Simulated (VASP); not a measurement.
# AlB3P4 (P4/mmm) in VASP: a series of runs, part 3 of 3

VASP 6.6.1.

## Step 6: Relaxation of cell and atoms, PBE

This run uses another cell than the first one, of 14.16 Å³/atom, 0.898 times its volume.

File INCAR:

```
PREC = Normal
ENCUT = 520
EDIFF = 1E-4
ISMEAR = 0
SIGMA = 0.15
LREAL = False
LASPH = True
NELM = 60
ALGO = Fast
ISIF = 3
LWAVE = False
LCHARG = False
GGA = PE
IBRION = 2
NSW = 24
EDIFFG = -0.08
KPAR = 4
```

File KPOINTS:

```
regular mesh
0
Gamma
  5 5 5
```

File POSCAR:

```
AlB3P4
1.0
    1.7100000000      0.9872689600     11.1833333300
   -1.7100000000      0.9872689600     11.1833333300
    0.0000000000     -1.9745379200     11.1833333300
Al B P
1 3 4
Direct
    0.0000000000      0.0000000000      0.0000000000
    0.7500000000      0.7500000000      0.7500000000
    0.2500000000      0.2500000000      0.2500000000
    0.5000000000      0.5000000000      0.5000000000
    0.6875000000      0.6875000000      0.6875000000
    0.4375000000      0.4375000000      0.4375000000
    0.9330000000      0.9330000000      0.9330000000
    0.1875000000      0.1875000000      0.1875000000
```

Potentials or basis: VASP PAW PBE potentials, release 64 (Al, B, P).

Command:

```console
cat potpaw_PBE.64/Al/POTCAR potpaw_PBE.64/B/POTCAR potpaw_PBE.64/P/POTCAR > POTCAR
mpirun -np 4 vasp_std > vasp.out
```

OUTCAR:

```text
PREC = Normal
   ENCUT = 520
   EDIFF = 1E-4
   ISMEAR = 0
   LREAL = False
   LASPH = True
   NELM = 60
   ISIF = 3
   GGA = PE
   IBRION = 2
   NSW = 24
   EDIFFG = -0.08

 ion  position               nearest neighbor table
   1  0.000  0.000  0.000-   5 2.09   5 2.09   5 2.09   7 2.25
   2  0.750  0.750  0.750-   6 2.09   6 2.09   6 2.09   5 2.10
   3  0.250  0.250  0.250-   7 2.05   7 2.05   7 2.05   8 2.10
   4  0.500  0.500  0.500-   8 2.09   8 2.09   8 2.09   6 2.10
   5  0.688  0.688  0.688-   1 2.09   1 2.09   1 2.09   2 2.10
   6  0.438  0.438  0.438-   2 2.09   2 2.09   2 2.09   4 2.10
   7  0.933  0.933  0.933-   3 2.05   3 2.05   3 2.05   1 2.25
   8  0.188  0.188  0.188-   4 2.09   4 2.09   4 2.09   3 2.10

  LATTYP: Found a trigonal (rhomboedric) cell.
 ALAT       =    11.3563085714
 COS(alpha) =     0.9546530745

  Lattice vectors:

 A1 = (   1.7100000000,   0.9872689600,  11.1833333300)
 A2 = (  -1.7100000000,   0.9872689600,  11.1833333300)
 A3 = (   0.0000000000,  -1.9745379200,  11.1833333300)

Analysis of symmetry for initial positions (statically):
=====================================================================
 Subroutine PRICEL returns:
 Original cell was already a primitive cell.

 Routine SETGRP: Setting up the symmetry group for a
 trigonal (rhombohedral) supercell.

 Subroutine GETGRP returns: Found  6 space group operations
 (whereof  6 operations were pure point group operations)
 out of a pool of 12 trial point group operations.

The static configuration has the point symmetry C_3v.

Analysis of symmetry for dynamics (positions and initial velocities):
=====================================================================
 Subroutine PRICEL returns:
 Original cell was already a primitive cell.

 Routine SETGRP: Setting up the symmetry group for a
 trigonal (rhombohedral) supercell.

 Subroutine GETGRP returns: Found  6 space group operations
 (whereof  6 operations were pure point group operations)
 out of a pool of 12 trial point group operations.

The dynamic configuration has the point symmetry C_3v.

 Subroutine INISYM returns: Found  6 space group operations
[... 129 lines left out ...]
   LHFCALC =     F    Hartree Fock is set to
   AEXX    =    0.0000 exact exchange contribution
   IVDW    =     0    specifies the selected vdW correction
   LEPSILON=     F    determine dielectric tensor
   LRPA    =     F    only Hartree local field effects (RPA)
 conjugate gradient relaxation of ions
 non-spin polarized calculation
 RMM-DIIS sequential band-by-band and
 Gauss-broadening in eV      SIGMA  =   0.15
  energy-cutoff  :      520.00
  volume of cell :      113.28
 maximum number of plane-waves:      3081
   NGX = 43   NGY = 43   NGZ = 43

--------------------------------------- Ionic step        1  -------------------------------------------

 number of electron      32.0000002 magnetization

 Free energy of the ion-electron system (eV)
  ---------------------------------------------------
  ext. energy  EPLUGINS =         0.00000000
  ---------------------------------------------------
  free energy    TOTEN  =       -46.12925007 eV

  energy without entropy =      -46.12925002  energy(sigma->0) =      -46.12925004

------------------------ aborting loop because EDIFF is reached ----------------------------------------

  FORCE on cell =-STRESS in cart. coord.  units (eV):
  Direction    XX          YY          ZZ          XY          YZ          ZX
  --------------------------------------------------------------------------------------
  -------------------------------------------------------------------------------------
  Total        2.0959489      2.0959489     -1.6759056     -0.0000000      0.0000000     -0.0000000
  in kB       29.6440242     29.6440241    -23.7031478     -0.0000000      0.0000000     -0.0000000
  external PRESSURE =      11.8616335 kB  Pullay stress =       0.0000000 kB
[... 107 lines left out ...]
  FREE ENERGIE OF THE ION-ELECTRON SYSTEM (eV)
  ---------------------------------------------------
  free  energy   TOTEN  =       -46.8031426306 eV

  energy  without entropy=      -46.8030305356  energy(sigma->0) =      -46.80308658

[... ionic steps 4 to 11 ...]

--------------------------------------- Ionic step       12  -------------------------------------------

 number of electron      32.0000002 magnetization

------------------------ aborting loop because EDIFF is reached ----------------------------------------
[... 79 lines left out ...]
--------------------------------------- Ionic step       14  -------------------------------------------

 number of electron      32.0000002 magnetization

 Free energy of the ion-electron system (eV)
  ---------------------------------------------------
  ext. energy  EPLUGINS =         0.00000000
  ---------------------------------------------------
  free energy    TOTEN  =       -47.37994906 eV

  energy without entropy =      -47.36473465  energy(sigma->0) =      -47.37234186

 E-fermi :   7.7377     XC(G=0): -10.3959

 val. band max:        7.6912532091   @ k =  -0.2000   0.2000   0.2000
 cond. band min:       7.7490542150   @ k =   0.4000   0.4000   0.4000
 fundamental gap:      0.0578010058
 Fermi energy:         7.7377034466

 k-point     1 :       0.0000    0.0000    0.0000
  band No.  band energies     occupation
      1      -7.9561      2.00000
      2      -7.0959      2.00000
      3      -6.2635      2.00000
      4      -4.7914      2.00000
      5      -1.5784      2.00000
      6       1.5872      2.00000
[... 480 lines left out ...]
  FREE ENERGIE OF THE ION-ELECTRON SYSTEM (eV)
  ---------------------------------------------------
  free  energy   TOTEN  =       -47.3799490597 eV

  energy  without entropy=      -47.3647346544  energy(sigma->0) =      -47.37234186

 reached required accuracy - stopping structural energy minimisation
```

Run time: 7.5 min. Hardware: 4 MPI ranks of Intel Xeon Platinum 8488C (Sapphire Rapids), shared host; peak memory 0.66 GiB.

What came out:

| Item | Value |
| --- | --- |
| Free energy | -47.3799 eV |
| Relaxed volume | 13.73 Å³/atom |
| Relaxed cell | a = 11.474 Å, b = 11.474 Å, c = 11.474 Å, α = 16.78°, β = 16.78°, γ = 16.78° |
| Space group after relaxing (to 0.05 Å) | R3m (No. 160) |
| Energy gained by relaxing | 156.3 meV/atom |
| Ionic steps | 14 |
| Pressure after relaxing | 0.1 GPa |
| Largest force after relaxing | 0.038 eV/Å |
| Band gap on the k mesh | none (metal or under the smearing width) |

Forces on the atoms (eV/Å):
```
Al   0.000  0.000 -0.024
B    0.000  0.000  0.013
B    0.000  0.000 -0.038
B    0.000  0.000  0.003
P    0.000  0.000  0.018
P    0.000  0.000  0.030
P    0.000  0.000  0.023
P    0.000  0.000 -0.024
```

The path:
```csv
step,energy change (eV),largest force (eV/Å),pressure (GPa),volume (Å³)
1,0.0000,4.5764,1.19,113.28
2,-0.6558,1.8646,-2.97,114.99
3,-0.6739,1.6410,-2.66,114.76
4,-1.0891,1.0566,-1.14,111.70
5,-1.1241,1.1429,-0.35,110.52
6,-1.2354,0.5888,0.84,109.42
7,-1.2363,0.4859,0.74,109.51
8,-1.2425,0.3622,-0.53,110.36
9,-1.2477,0.2074,-0.07,110.01
10,-1.2500,0.0886,-0.11,109.98
11,-1.2500,0.0997,-0.11,109.98
12,-1.2500,0.1305,-0.13,109.97
13,-1.2500,0.1042,-0.11,109.98
14,-1.2507,0.0385,0.05,109.83
```

Final structure:
```
CELL_PARAMETERS angstrom
1.67429 0.96665 11.30975
-1.67429 0.96665 11.30975
0.00000 -1.93330 11.30975
ATOMIC_POSITIONS crystal
Al 0.99778 0.99778 0.99778
B 0.75585 0.75585 0.75585
B 0.24242 0.24242 0.24242
B 0.49900 0.49900 0.49900
P 0.69776 0.69776 0.69776
P 0.44085 0.44085 0.44085
P 0.92756 0.92756 0.92756
P 0.18426 0.18426 0.18426
```

Caveat: the k mesh is coarse (spacing up to 0.43 Å⁻¹), so the values aren't converged; the relaxation stopped at a loose force limit of 0.08 eV/Å, so its end isn't a converged minimum.

## Step 7: Summary

```csv
k mesh,gap on the mesh (eV),pressure (GPa),relaxed volume (Å³/atom),largest force (eV/Å)
3 × 3 × 3,0.34,-0.1,11.55,0.01
4 × 4 × 4,0.95,0.0,13.81,0.02
4 × 4 × 2,0.49,0.0,13.79,0.05
5 × 5 × 5,none,0.1,13.73,0.04
```

Alike in all rows: task relaxation of cell and atoms; level PBE; potentials or basis VASP PAW PBE potentials, release 64 (Al, B, P); no spin polarisation; cell relaxed; cutoff (eV) 520; smearing gaussian 0.15 eV; the mesh is coarse, so values aren't converged.

Caveats: all runs use coarse meshes; the relaxation stopped at a loose force limit of 0.08 eV/Å, so its end isn't a converged minimum; the volume moved by over 15 % at a fixed basis, so the end points are rough (some runs); an odd mesh through Γ misses points on the zone boundary, where band edges often lie (some runs).

Total energies depend on the potentials used, so only differences within one code and one set of settings carry meaning.
